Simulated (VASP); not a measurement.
# SrMg3 (Pm-3m) in VASP: notebook

Runs on SrMg3. Level: PBEsol. Tasks: relaxation of cell and atoms.

All numbers are computed with VASP 6.6.1; they aren't measurements. Logs are shortened: lines on timing, memory, paths and dates and some standing lists are left out, and cuts for length are marked.

### Step 1. The cell of the first run

It takes space group Pm-3m (No. 221, cubic). The conventional cell has a = 4.901 Å, b = 4.901 Å, c = 4.901 Å, α = 90.00°, β = 90.00°, γ = 90.00°. Sr (site symmetry m-3m) has 12 Mg at 3.47 Å within 4.6 Å. Within 4.6 Å of Mg (site symmetry 4/mmm) lie 4 Sr at 3.47 Å and 8 Mg at 3.47 Å.

### Step 2. Relaxation of cell and atoms, PBEsol

The input, INCAR:

```
SYSTEM = SrMg3
ALGO = Normal
EDIFF = 1E-6
EDIFFG = -0.01
ENCUT = 600
GGA = PS
IBRION = 2
ISIF = 3
ISMEAR = 1
LASPH = .TRUE.
LCHARG = .FALSE.
LREAL = .FALSE.
LWAVE = .FALSE.
NELM = 60
NSW = 60
PREC = Accurate
SIGMA = 0.05
```

The input, KPOINTS:

```
k-points
0
G
  5 5 5
  0 0 0
```

The input, POSCAR:

```
SrMg3
1.0
    4.9011608955      0.0000000000      0.0000000000
    0.0000000000      4.9011608955      0.0000000000
    0.0000000000      0.0000000000      4.9011608955
Sr Mg
1 3
Direct
    0.0000000000      0.0000000000      0.0000000000
    0.0000000000      0.5000000000      0.5000000000
    0.5000000000      0.0000000000      0.5000000000
    0.5000000000      0.5000000000      0.0000000000
```

Potentials or basis: VASP PAW PBE potentials, release 64 (Sr_sv, Mg).

Command:

```console
$ cat potpaw_PBE.64/Sr_sv/POTCAR potpaw_PBE.64/Mg/POTCAR > POTCAR
$ mpirun -np 1 vasp_std > vasp.out
```

OUTCAR:

```text
SYSTEM = SrMg3
   EDIFF = 1E-6
   EDIFFG = -0.01
   ENCUT = 600
   GGA = PS
   IBRION = 2
   ISIF = 3
   ISMEAR = 1
   LASPH = .TRUE.
   LREAL = .FALSE.
   NELM = 60
   NSW = 60
   PREC = Accurate

 ion  position               nearest neighbor table
   1  0.000  0.000  0.000-   2 3.47   3 3.47   4 3.47   2 3.47   3 3.47   2 3.47   4 3.47   2 3.47
                             3 3.47   4 3.47   3 3.47   4 3.47
   2  0.000  0.500  0.500-   1 3.47   3 3.47   4 3.47   1 3.47   4 3.47   1 3.47   3 3.47   1 3.47
                             3 3.47   4 3.47   4 3.47   3 3.47
   3  0.500  0.000  0.500-   1 3.47   2 3.47   4 3.47   1 3.47   4 3.47   2 3.47   4 3.47   4 3.47
                             1 3.47   2 3.47   1 3.47   2 3.47
   4  0.500  0.500  0.000-   1 3.47   2 3.47   3 3.47   2 3.47   3 3.47   1 3.47   3 3.47   3 3.47
                             1 3.47   2 3.47   2 3.47   1 3.47

  LATTYP: Found a simple cubic cell.
 ALAT       =     4.9011608955

  Lattice vectors:

 A1 = (   4.9011608955,   0.0000000000,   0.0000000000)
 A2 = (   0.0000000000,   4.9011608955,   0.0000000000)
 A3 = (   0.0000000000,   0.0000000000,   4.9011608955)

Analysis of symmetry for initial positions (statically):
=====================================================================
 Subroutine PRICEL returns:
 Original cell was already a primitive cell.

 Routine SETGRP: Setting up the symmetry group for a
 simple cubic supercell.

 Subroutine GETGRP returns: Found 48 space group operations
 (whereof 48 operations were pure point group operations)
 out of a pool of 48 trial point group operations.

The static configuration has the point symmetry O_h .

Analysis of symmetry for dynamics (positions and initial velocities):
=====================================================================
 Subroutine PRICEL returns:
 Original cell was already a primitive cell.

 Routine SETGRP: Setting up the symmetry group for a
 simple cubic supercell.

 Subroutine GETGRP returns: Found 48 space group operations
 (whereof 48 operations were pure point group operations)
 out of a pool of 48 trial point group operations.

The dynamic configuration has the point symmetry O_h .

 Subroutine INISYM returns: Found 48 space group operations
 (whereof 48 operations are pure point group operations),
 and found     1 'primitive' translations

----------------------------------------------------------------------------------------

                                     Primitive cell

  volume of cell :     117.7326

  direct lattice vectors                    reciprocal lattice vectors
     4.901160896  0.000000000  0.000000000     0.204033294  0.000000000  0.000000000
     0.000000000  4.901160896  0.000000000     0.000000000  0.204033294  0.000000000
     0.000000000  0.000000000  4.901160896     0.000000000  0.000000000  0.204033294

  length of vectors
     4.901160896  4.901160896  4.901160896     0.204033294  0.204033294  0.204033294

  position of ions in fractional coordinates (direct lattice)
     0.000000000  0.000000000  0.000000000
     0.000000000  0.500000000  0.500000000
     0.500000000  0.000000000  0.500000000
     0.500000000  0.500000000  0.000000000

  ion indices of the primitive-cell ions
   primitive index   ion index
                 1           1
                 2           2
                 3           3
                 4           4

----------------------------------------------------------------------------------------

 KPOINTS: k-points

Automatic generation of k-mesh.
 Grid dimensions read from file:
 generate k-points for:    5    5    5

 Generating k-lattice:

  Cartesian coordinates                     Fractional coordinates (reciprocal lattice)
     0.040806659  0.000000000  0.000000000     0.200000000  0.000000000  0.000000000
     0.000000000  0.040806659  0.000000000     0.000000000  0.200000000  0.000000000
     0.000000000  0.000000000  0.040806659     0.000000000  0.000000000  0.200000000

  Length of vectors
     0.040806659  0.040806659  0.040806659

  Shift w.r.t. Gamma in fractional coordinates (k-lattice)
     0.000000000  0.000000000  0.000000000

 Subroutine IBZKPT returns following result:
 ===========================================

 Found     10 irreducible k-points:

 Following reciprocal coordinates:
            Coordinates               Weight
  0.000000  0.000000  0.000000      1.000000
  0.200000  0.000000  0.000000      6.000000
  0.400000  0.000000  0.000000      6.000000
  0.200000  0.200000  0.000000     12.000000
  0.400000  0.200000  0.000000     24.000000
  0.400000  0.400000  0.000000     12.000000
  0.200000  0.200000  0.200000      8.000000
  0.400000  0.200000  0.200000     24.000000
  0.400000  0.400000  0.200000     24.000000
  0.400000  0.400000  0.400000      8.000000
   k-points           NKPTS =     10   k-points in BZ     NKDIM =     10   number of bands    NBANDS=     12
   number of dos      NEDOS =    301   number of ions     NIONS =      4
   total plane-waves  NPLWV =  64000
   dimension x,y,z NGX =    40 NGY =   40 NGZ =   40
   dimension x,y,z NGXF=    80 NGYF=   80 NGZF=   80
   ions per type =               1   3
   NGX,Y,Z   is equivalent  to a cutoff of  13.57, 13.57, 13.57 a.u.
   NGXF,Y,Z  is equivalent  to a cutoff of  27.14, 27.14, 27.14 a.u.
 SYSTEM =  SrMg3
   PREC   = accura    normal or accurate (medium, high low for compatibility)
   ISTART =      0    job   : 0-new  1-cont  2-samecut
   ICHARG =      2    charge: 1-file 2-atom 10-const
   ISPIN  =      1    spin polarized calculation?
   LNONCOLLINEAR =      F non collinear calculations
   LSORBIT =      F    spin-orbit coupling
   LASPH  =      T    aspherical Exc in radial PAW
   ENCUT  =  600.0 eV  44.10 Ry    6.64 a.u.   9.79  9.79  9.79*2*pi/ulx,y,z
   NELM   =     60;   NELMIN=  2; NELMDL= -5     # of ELM steps
   EDIFF  = 0.1E-05   stopping-criterion for ELM
   LREAL  =      F    real-space projection
   EDIFFG = -.1E-01   stopping-criterion for IOM
   NSW    =     60    number of steps for IOM
   IBRION =      2    ionic relax: 0-MD 1-quasi-New 2-CG
   NFREE  =      1    steps in history (QN), initial steepest desc. (CG)
   ISIF   =      3    stress and relaxation
   ISYM   =      2    0-nonsym 1-usesym 2-fastsym
   POTIM  = 0.5000    time-step for ionic-motion
   TEBEG  =    0.0;   TEEND  =   0.0 temperature during run
   PSTRESS=    0.0 pullay stress
   NELECT =      16.0000    total number of electrons
   NUPDOWN=      -1.0000    fix difference up-down
   EMIN   =  10.00;   EMAX   =-10.00  energy-range for DOS
   EFERMI =   0.00;   METHOD = LEGACY
   ISMEAR =     1;   SIGMA  =   0.05  broadening in eV -4-tet -1-fermi 0-gaus
   EFERMI_NEDOS =   21; number of points for ismear=-14 and -15
   IALGO  =     38    algorithm
   IMIX   =      4    mixing-type and parameters
     AMIX     =   0.40;   BMIX     =  1.00
     AMIX_MAG =   1.60;   BMIX_MAG =  1.00
  volume/ion in A,a.u.               =      29.43       198.62
  Fermi-wavevector in a.u.,A,eV,Ry     =   0.841684  1.590553  9.638808  0.708432
  Thomas-Fermi vector in A             =   1.956269
   LORBIT       =      0    0 simple, 1 ext, 2 COOP (PROOUT), +10 PAW based schemes
   GGA     = PS    functional components
   LHFCALC =     F    Hartree Fock is set to
   AEXX    =    0.0000 exact exchange contribution
   IVDW    =     0    specifies the selected vdW correction
   LEPSILON=     F    determine dielectric tensor
   LRPA    =     F    only Hartree local field effects (RPA)
 conjugate gradient relaxation of ions
 non-spin polarized calculation
 Methfessel and Paxton  Order N= 1 SIGMA  =   0.05
  energy-cutoff  :      600.00
  volume of cell :      117.73
 maximum number of plane-waves:      3950
 NGX is ok and might be reduce to    40
   NGX = 19   NGY = 19   NGZ = 19

 number of electron      16.0000000 magnetization

 Free energy of the ion-electron system (eV)
  ---------------------------------------------------
  ext. energy  EPLUGINS =         0.00000000
  ---------------------------------------------------
  free energy    TOTEN  =        -6.92448604 eV

  energy without entropy =       -6.92364611  energy(sigma->0) =       -6.92420607

 E-fermi :   2.0680     XC(G=0):  -8.2730

 val. band max:        1.9886694462   @ k =   0.4000   0.4000   0.4000
 cond. band min:       2.0827189724   @ k =   0.4000   0.2000   0.0000
 fundamental gap:      0.0940495262
 Fermi energy:         2.0679884165

 k-point     1 :       0.0000    0.0000    0.0000
  band No.  band energies     occupation
      1     -33.4573      2.00000
      2     -15.5360      2.00000
      3     -15.5360      2.00000
      4     -15.5360      2.00000
      5      -3.5738      2.00000
      6       1.4589      2.00000
      7       1.4589      2.00000
      8       2.5140     -0.00000
      9       2.5140     -0.00000
     10       2.5140     -0.00000
     11       4.3974      0.00000
     12       4.8916      0.00000

 k-point     2 :       0.2000    0.0000    0.0000
  band No.  band energies     occupation
      1     -33.4570      2.00000
      2     -15.5490      2.00000
      3     -15.5349      2.00000
      4     -15.5349      2.00000
      5      -3.2942      2.00000
      6       0.3296      2.00000
      7       1.6647      2.00000
      8       2.4874     -0.00000
      9       2.4874     -0.00000
     10       3.0502     -0.00000
     11       4.6403      0.00000
     12       4.6403      0.00000
[... 91 lines left out ...]
 k-point     9 :       0.4000    0.4000    0.2000
  band No.  band energies     occupation
      1     -33.4555      2.00000
      2     -15.5640      2.00000
      3     -15.5636      2.00000
      4     -15.5423      2.00000
      5      -1.3586      2.00000
      6      -0.1388      2.00000
      7      -0.1034      2.00000
      8       1.1867      2.00000
      9       1.9724      2.02110
     10       2.6010     -0.00000
     11       3.3712      0.00000
     12       5.0769      0.00000

 k-point    10 :       0.4000    0.4000    0.4000
  band No.  band energies     occupation
      1     -33.4551      2.00000
      2     -15.5615      2.00000
      3     -15.5609      2.00000
      4     -15.5609      2.00000
      5      -0.7501      2.00000
      6       0.1655      2.00000
      7       0.1655      2.00000
      8       0.9967      2.00000
      9       1.7521      2.00000
     10       1.7521      2.00000
     11       1.9887      2.04739
     12       4.4511      0.00000

------------------------ aborting loop because EDIFF is reached ----------------------------------------

  FORCE on cell =-STRESS in cart. coord.  units (eV):
  Direction    XX          YY          ZZ          XY          YZ          ZX
  --------------------------------------------------------------------------------------
  -------------------------------------------------------------------------------------
  Total       -0.0082045     -0.0082045     -0.0082045      0.0000000     -0.0000000      0.0000000
  in kB       -0.1116520     -0.1116520     -0.1116520      0.0000000     -0.0000000      0.0000000
  external PRESSURE =      -0.1116520 kB  Pullay stress =       0.0000000 kB

 VOLUME and BASIS-vectors are now :
 -----------------------------------------------------------------------------
  energy-cutoff  :      600.00
  volume of cell :      117.73
      direct lattice vectors                 reciprocal lattice vectors
     4.901160896  0.000000000  0.000000000     0.204033294  0.000000000  0.000000000
     0.000000000  4.901160896  0.000000000     0.000000000  0.204033294  0.000000000
     0.000000000  0.000000000  4.901160896     0.000000000  0.000000000  0.204033294

 POSITION                                       TOTAL-FORCE (eV/Angst)
 -----------------------------------------------------------------------------------
      0.00000      0.00000      0.00000         0.000000      0.000000      0.000000
      0.00000      2.45058      2.45058         0.000000      0.000000      0.000000
      2.45058      0.00000      2.45058         0.000000      0.000000      0.000000
      2.45058      2.45058      0.00000         0.000000      0.000000      0.000000
 -----------------------------------------------------------------------------------
    total drift:                               -0.000000      0.000000      0.000000

  FREE ENERGIE OF THE ION-ELECTRON SYSTEM (eV)
  ---------------------------------------------------
  free  energy   TOTEN  =        -6.9244860446 eV

  energy  without entropy=       -6.9236461131  energy(sigma->0) =       -6.92420607

 reached required accuracy - stopping structural energy minimisation
```

Wall time 12 s (1 thread of Intel Xeon 6975P-C (Granite Rapids), shared host); peak memory 0.24 GiB.

Results:

```yaml
Free_energy: -6.9245 eV
Pressure_after_relaxing: 0.0 GPa
Band_gap_on_the_k_mesh: zero (bands 8 and 9 overlap by 0.76 eV)
```

Final structure:
```yaml
crystal:
  lattice:
    - [4.90116, 0.00000, 0.00000]
    - [0.00000, 4.90116, 0.00000]
    - [0.00000, 0.00000, 4.90116]
  atoms:
    - { symbol: Sr, position: [0.00000, 0.00000, 0.00000] }
    - { symbol: Mg, position: [0.00000, 0.50000, 0.50000] }
    - { symbol: Mg, position: [0.50000, 0.00000, 0.50000] }
    - { symbol: Mg, position: [0.50000, 0.50000, 0.00000] }
```

Caveat: the relaxation stopped at its first step, so nothing moved; the PAW data sets were made with another functional, which shifts forces and pressure a little.

### Step 3. Relaxation of cell and atoms, PBEsol

This run uses another cell than the first one, of 30.14 Å³/atom.

The input, INCAR:

```
  PREC = Accurate
  ENCUT = 600
  EDIFF = 1E-6
  ISMEAR = 1
  SIGMA = 0.05
  LREAL = F
  LASPH = T
  NELM = 60
  ALGO = Normal
  ISIF = 3
  LWAVE = F
  LCHARG = F
  GGA = PS
  IBRION = 2
  NSW = 60
  EDIFFG = -0.01
```

The input, KPOINTS:

```
Automatic mesh
0
Gamma
  5 5 5
```

The input, POSCAR:

```
SrMg3
1.0
    4.9400000000      0.0000000000      0.0000000000
    0.0000000000      4.9400000000      0.0000000000
    0.0000000000      0.0000000000      4.9400000000
Sr Mg
1 3
Direct
    0.0000000000      0.0000000000      0.0000000000
    0.0000000000      0.5000000000      0.5000000000
    0.5000000000      0.0000000000      0.5000000000
    0.5000000000      0.5000000000      0.0000000000
```

Potentials or basis: VASP PAW PBE potentials, release 64 (Sr_sv, Mg).

Command:

```console
$ cat potpaw_PBE.64/Sr_sv/POTCAR potpaw_PBE.64/Mg/POTCAR > POTCAR
$ mpirun -np 1 vasp_std > vasp.out
```

Wall time 22 s (1 thread of Intel Xeon 6975P-C (Granite Rapids), shared host); peak memory 0.25 GiB.

Results (log left out):

```yaml
Free_energy: -6.9245 eV
Relaxed_volume: 29.43 Å³/atom
Relaxed_cell: a = 4.901 Å, b = 4.901 Å, c = 4.901 Å, α = 90.00°, β = 90.00°, γ = 90.00°
Space_group_after_relaxing_to_0.1_Å: Pm-3m (No. 221)
Energy_gained_by_relaxing: 1.4 meV/atom
Ionic_steps: 3
Pressure_after_relaxing: 0.0 GPa
Band_gap_on_the_k_mesh: zero (bands 8 and 9 overlap by 0.76 eV)
```

Step by step:
```tsv
step	energy change (eV)	largest force (eV/Å)	pressure (GPa)	volume (Å³)
1	0.0000	0.0000	-0.62	120.55
2	-0.0052	0.0000	-0.19	118.52
3	-0.0057	0.0000	-0.01	117.73
```

Final structure:
```
CELL_PARAMETERS angstrom
4.90113 0.00000 0.00000
0.00000 4.90113 0.00000
0.00000 0.00000 4.90113
ATOMIC_POSITIONS crystal
Sr 0.00000 0.00000 0.00000
Mg 0.00000 0.50000 0.50000
Mg 0.50000 0.00000 0.50000
Mg 0.50000 0.50000 0.00000
```

Levels at points of the mesh, in eV from the Fermi level:
| k point | band 5 | band 6 | band 7 | band 8 | band 9 | band 10 |
| --- | --- | --- | --- | --- | --- | --- |
| (0.00, 0.00, 0.00) | -5.64 | -0.61 | -0.61 | 0.45 | 0.45 | 0.45 |

Caveat: the PAW data sets were made with another functional, which shifts forces and pressure a little.
